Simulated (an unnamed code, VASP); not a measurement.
# OsPt2 (Pt-Os-Pt stack, (111) layers): VASP beside the unnamed code, part 2 of 2

One calculation is typed for both programs; each brings its own data sets. How far apart do they land? Of the first pair: The structure shown is the start of the unnamed-code relaxation below; VASP solves that cell, so the two are compared at the walk's first step.

VASP 6.6.1 and the unnamed code.

So far. Step 4 (Comparison): The forces differ by 6.1 meV/Å r.m.s., which is 21.5 % of the r.m.s. force of 0.028 eV/Å (both taken over all components). Where the cell holds vacuum, a pressure given here is an average over it and none of the material. Step 5 (unnamed code: relaxation, PBEsol): This is the run of step 2 again, met here at its other cell.

### 6. VASP: single point, PBEsol, relaxed cell, pair 2

Level of this step: PBEsol; plane waves and PAW (Pt, Os) (VASP).

The same cell, functional, mesh and smearing now go to VASP, with its own data sets.

The input, INCAR:

```
SYSTEM = OsPt2
PREC = Accurate
ENCUT = 520
EDIFF = 1E-06
NELM = 120
ISMEAR = 0
SIGMA = 0.1
LREAL = .FALSE.
ALGO = Normal
GGA = PS
NBANDS = 20
LASPH = .TRUE.
LORBIT = 11
LWAVE = .FALSE.
LCHARG = .FALSE.
ISIF = 2
LDIPOL = .TRUE.
IDIPOL = 3
DIPOL = 0.5 0.5 0.236
LVHAR = .TRUE.
GGA_COMPAT = .FALSE.
NELMDL = -8
```

The input, POSCAR:

```
OsPt2
1.0
    2.6873822300      0.0000000000      0.0000000000
   -1.3436911150      2.3273412809      0.0000000000
    0.0000000000      0.0000000000     32.6490652006
Pt Os
2 1
Direct
    1.0000000000      0.0000000000      0.1680061114
    0.6666666666      0.3333333334      0.3044279354
    0.3333333333      0.6666666667      0.2362170234
```

The input, KPOINTS:

```
Automatic mesh
0
Gamma
12 12 1
0 0 0
```

Potentials, in the order of the species: Pt and Os (PBE family, release 64).

Command:

```bash
> mpirun -np 1 vasp_std
```

Numbers of over 12 decimals in the logs are rounded to 6 here.

The program printed:

```text
[banner, memory and clock lines left out]
running    1 mpi-ranks, on    1 nodes
[...]
[... a notice as in an earlier step ...]

 LDA part: xc-table for (Slater+PW92), standard interpolation
 POSCAR, INCAR and KPOINTS ok, starting setup
[...]
entering main loop
       N       E                     dE             d eps       ncg     rms          rms(c)
DAV:   1     0.200209963127E+03    0.20021E+03   -0.10609E+04   760   0.109E+03
DAV:   2    -0.118850920096E+02   -0.21210E+03   -0.20063E+03  1092   0.255E+02
DAV:   3    -0.258018815869E+02   -0.13917E+02   -0.13176E+02   948   0.673E+01
DAV:   4    -0.261885085861E+02   -0.38663E+00   -0.37374E+00   904   0.113E+01
[...]
DAV:  24    -0.244159286336E+02   -0.23611E-05   -0.43473E-07   508   0.410E-03    0.339E-03
DAV:  25    -0.244159304403E+02   -0.18067E-05   -0.20120E-07   488   0.261E-03    0.539E-04
DAV:  26    -0.244159309026E+02   -0.46233E-06   -0.30485E-08   508   0.956E-04
   1 F= -.24415931E+02 E0= -.24397954E+02  d E =-.359537E-01
```

From OUTCAR (step 6):

```text
  Total       -0.0142976     -0.0142976      0.0290706      0.0000000      0.0000000      0.0000000
  in kB       -0.1121799     -0.1121799      0.2280894      0.0000000      0.0000000      0.0000000
  external PRESSURE =       0.0012432 kB  Pullay stress =       0.0000000 kB

 POSITION                                       TOTAL-FORCE (eV/Angst)
 -----------------------------------------------------------------------------------
      0.00000      0.00000      5.48524         0.000000      0.000000     -0.015151
      1.34369      0.77578      9.93929        -0.000000     -0.000000      0.015151
     -0.00000      1.55156      7.71226        -0.000000      0.000000      0.000000
 -----------------------------------------------------------------------------------
    total drift:                               -0.000000     -0.000000      0.000033

  FREE ENERGIE OF THE ION-ELECTRON SYSTEM (eV)
  ---------------------------------------------------
  free  energy   TOTEN  =       -24.4159309026 eV

  energy  without entropy=      -24.3799771775  energy(sigma->0) =      -24.39795404

[... 1 part as in an earlier step ...]

[... 2 further parts left out ...]
[key lines of the parts left out:]
E-fermi :  -2.1195
```

The run ends at a pressure of 0.00 GPa, with forces up to 0.015 eV/Å.

### 7. Differences

What differs besides the data sets and the points named for the pairs above, as far as they apply: the data sets hold 52 valence electrons in the unnamed code (on its PAW soft_1 files) and 28 in VASP. Total energies have different zeros and are not compared.

The largest component of a force difference here is 14 meV/Å. Where the cell holds vacuum, a pressure given here is an average over it and none of the material.

### 8. The unnamed code: relaxation, PBEsol

This run makes the geometry at which the two programs are then compared.

The structure compared here is the end of the unnamed-code relaxation.

The input, input.yaml:

```yaml
crystal:
  lattice:
    - [2.68738223, 0.0, 0.0]
    - [-1.343691115, 2.3273412809, 0.0]
    - [0.0, 0.0, 32.6490652006]
  atoms:
    - { symbol: Pt, position: [0.0, 0.0, 0.1680061114] }
    - { symbol: Os, position: [0.3333333333, 0.6666666667, 0.2362170234] }
    - { symbol: Pt, position: [0.6666666667, 0.3333333333, 0.3044279354] }
  periodic: [true, true, false]
kpoints:
  mp_grid: { grid: [12, 12, 1] }
hamiltonian:
  xc: pbesol
  pseudopotentials: { kind: paw, paw: { folder: soft_1 }, xc_functional: pbe }
scf:
  occupations: { method: methfessel_paxton, width: 0.2 }
output:
  forces: true
  stress: true
  eigenvalues: true
  write_density: true
  write_potential: true
  elf: true
  volumetric_format: npy
relax:
  adjacent_minimum: "off"
  f_tol: 0.001
  max_steps: 60
  cell: { stress_2d_tol: 0.002 }
```

Command:

```bash
> dft run input.yaml --threads 4 --pin off --max-ram 12288MiB --backend cpu --events-out ev --progress --plain --runs-dir out
```

The program printed:

```text
[...]
Crystal: 3 atoms, lattice volume = 204.202 Å³
Basis set: ecut = 420 eV, 4027 PW (Γ), exchange–correlation on 36×36×450 points (8 copies of the dense FFT grid, shifted against one another)
Bands: 32, of which v1, the nominal top of the filled ones, is band 26 counted from 1 (25 counted from 0)
Symmetry: 12 space group operations
[...]
k-points: 19 of 144
[...]
--- Relaxed structure (4 steps of the walk, 4 accepted, 1 SCFs on fresh bases) ---
[...]
cell:  # Å, volume = 204.2340 Å³
    - [2.687592, 0, 0]
    - [-1.343796, 2.327523, 0]
    - [0, 0, 32.6490652006]
  atoms:
    - { symbol: Pt, position: [0, 0, 0.168031] }
    - { symbol: Os, position: [0.333333, 0.666667, 0.236217] }
    - { symbol: Pt, position: [0.666667, 0.333333, 0.304403] }
[key lines of the parts left out:]
SCF converged after 8 iterations
Free energy (F): -36021.332065 eV
Fermi energy:    -5.640245 eV
P = ½ c Tr σ = -0.0007 N/m
```

Wall time 10 s (4 threads of Intel Xeon Platinum 8559C (Emerald Rapids), shared host); peak memory 0.62 GiB.

### 9. VASP: single point, PBEsol, relaxed cell, pair 3

The same cell, functional, mesh and smearing now go to VASP, with its own data sets.

Changes to INCAR since step 6:

```diff
@@ -5,4 +5,4 @@
 NELM = 120
-ISMEAR = 0
-SIGMA = 0.1
+ISMEAR = 1
+SIGMA = 0.2
 LREAL = .FALSE.
```

The input, POSCAR:

```
OsPt2
1.0
    2.6875918268      0.0000000000      0.0000000000
   -1.3437959134      2.3275227971      0.0000000000
    0.0000000000      0.0000000000     32.6490652006
Pt Os
2 1
Direct
    1.0000000000      0.0000000000      0.1680307782
    0.6666666666      0.3333333334      0.3044032686
    0.3333333333      0.6666666667      0.2362170234
```

KPOINTS is that of step 6.

Command:

```bash
> mpirun -np 1 vasp_std
```

The program printed:

```text
[... set-up lines as in an earlier step ...]
 entering main loop
       N       E                     dE             d eps       ncg     rms          rms(c)
DAV:   1     0.202448764967E+03    0.20245E+03   -0.10794E+04   760   0.110E+03
DAV:   2    -0.117787221661E+02   -0.21423E+03   -0.20174E+03  1080   0.257E+02
DAV:   3    -0.256818317450E+02   -0.13903E+02   -0.13077E+02   932   0.677E+01
DAV:   4    -0.261714645427E+02   -0.48963E+00   -0.45838E+00   916   0.120E+01
[...]
DAV:  24    -0.244063776327E+02   -0.28298E-05   -0.27158E-07   500   0.314E-03    0.323E-03
DAV:  25    -0.244063792083E+02   -0.15756E-05   -0.17609E-07   504   0.221E-03    0.139E-03
DAV:  26    -0.244063795495E+02   -0.34118E-06   -0.42804E-08   520   0.161E-03
   1 F= -.24406380E+02 E0= -.24400383E+02  d E =-.179898E-01
```

Parts of OUTCAR (step 9):

```text
  Total       -0.0154703     -0.0154703      0.0268474      0.0000000      0.0000000      0.0000000
  in kB       -0.1213617     -0.1213617      0.2106126      0.0000000      0.0000000      0.0000000
  external PRESSURE =      -0.0107036 kB  Pullay stress =       0.0000000 kB

 POSITION                                       TOTAL-FORCE (eV/Angst)
 -----------------------------------------------------------------------------------
      0.00000      0.00000      5.48605         0.000000      0.000000     -0.014427
      1.34380      0.77584      9.93848        -0.000000     -0.000000      0.014427
     -0.00000      1.55168      7.71226         0.000000      0.000000     -0.000000
 -----------------------------------------------------------------------------------
    total drift:                                0.000000     -0.000000      0.000031

  FREE ENERGIE OF THE ION-ELECTRON SYSTEM (eV)
  ---------------------------------------------------
  free  energy   TOTEN  =       -24.4063795495 eV

  energy  without entropy=      -24.3883897797  energy(sigma->0) =      -24.40038296

[... 1 part as in an earlier step ...]

[... 2 further parts left out ...]
[key lines of the parts left out:]
E-fermi :  -2.1165
```

The run ends at a pressure of 0.00 GPa, with forces up to 0.014 eV/Å.

### 10. Side by side

What differs besides the data sets and the points named for the pairs above, as far as they apply: the data sets hold 52 valence electrons in the unnamed code (on its PAW soft_1 files) and 28 in VASP. Total energies have different zeros and are not compared.

The largest component of a force difference here is 14 meV/Å. Where the cell holds vacuum, a pressure given here is an average over it and none of the material.

### 11. Summary of results

| Quantity | Value |
| --- | --- |
| r.m.s. force difference (single point, PBEsol, start cell, pair 1) | 6.1 meV/Å |
| r.m.s. force difference (single point, PBEsol, relaxed cell, pair 2) | 6.5 meV/Å |
| r.m.s. force difference (single point, PBEsol, relaxed cell, pair 3) | 6.8 meV/Å |

The r.m.s. force difference is 6.8 meV/Å (single point, PBEsol, relaxed cell, pair 3), within the 12 meV/Å picked in this series as the mark of a large difference. The data sets hold unlike numbers of valence electrons (52 in the unnamed code and 28 in VASP), so part of the differences may come from the potentials. How closely two codes agree says nothing of how well the functional describes the real material.

[Lines on the potential files, build, host, timing and source positions are cut from VASP's logs without a mark.]

[Logs are printed without paths, hosts, clocks, repeated set-up lines and the standing remarks that a program may print on its own settings, such as how far it seeks lower states.]

[Hosts, paths, dates, database ids (printed as entryN), source tags and the programs' standing remarks are cut or masked in the printed files.]

[VASP runs that did not converge can be left out without a line of their own.]
